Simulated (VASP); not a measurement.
VASP runs on NbRh3 (space group Pm-3m) share one base input (PBEsol GGA, plane waves, VASP's PBE PAW potentials (set 64)) and change the settings named in each case.

### INCAR
```
# general
SYSTEM =NbRh3
PREC   =Accurate
ENCUT  =300
LREAL  =.False.
LASPH  =.True.

# electronic loop
EDIFF  =1E-6
NELM   =100
ALGO   =Normal
LMAXMIX=4

# smearing
ISMEAR =0
SIGMA  =0.1

# functional
GGA    =PS

# ions
ISIF   =2

# output
LWAVE  =.False.
LCHARG =.False.
```

**POSCAR**
```
NbRh3
3.7994120
  1.0000000000   0.0000000000   0.0000000000
  0.0000000000   1.0000000000   0.0000000000
  0.0000000000   0.0000000000   1.0000000000
Nb Rh
1 3
Cartesian
  0.0000000000   0.0000000000   0.0000000000
  0.0000000000   0.5000000000   0.5000000000
  0.5000000000   0.0000000000   0.5000000000
  0.5000000000   0.5000000000   0.0000000000
```

KPOINTS:
```
Automatic mesh
0
Gamma
7 7 7
0 0 0
```

POTCAR, in this order: Nb_sv Rh_pv (PBE.64 set). Program: vasp_std.

| change | E(σ→0) (eV/atom) | pressure (GPa) | −TS (eV) |
|---|---|---|---|
| base run | -9.3752 | 10.29 | -0.0150 |
| GGA removed, POTCAR Nb_sv Rh_pv (LDA.64 set) | -9.8762 | 5.11 | -0.0154 |
| GGA_COMPAT = .FALSE., LNONCOLLINEAR = .TRUE., LSORBIT = .TRUE., MAGMOM = 0.0 0.0 0.0 0.0 0.0 0.0 0.0 0.0 0.0 0.0 0.0 0.0, program vasp_ncl | -9.5094 | 10.47 | -0.0151 |
| KPOINTS 4×4×4 Γ-centred mesh | -9.3920 | [?] | [?] |

Problem. What belongs in the gaps?

Solution. 
- KPOINTS 4×4×4 Γ-centred mesh, pressure (GPa): 10.09
- KPOINTS 4×4×4 Γ-centred mesh, −TS (eV): -0.0138

Energies of different potentials or functionals have different zeros.  At 300 eV the pressure can carry a Pulay error.

Left out are runs that ran out of time, are held back, or changed the cell or the kind of run, fixed moments of cells without a moment, rows past the twelfth, gaps on odd meshes, pressures of charged cells and columns that move by less than the noise.

The structure comes from a computed database's NbRh3 entry (Pm-3m); how it stands against other phases isn't given here. The cell was not relaxed at this level, its lattice was scaled by up to 2.5 %.
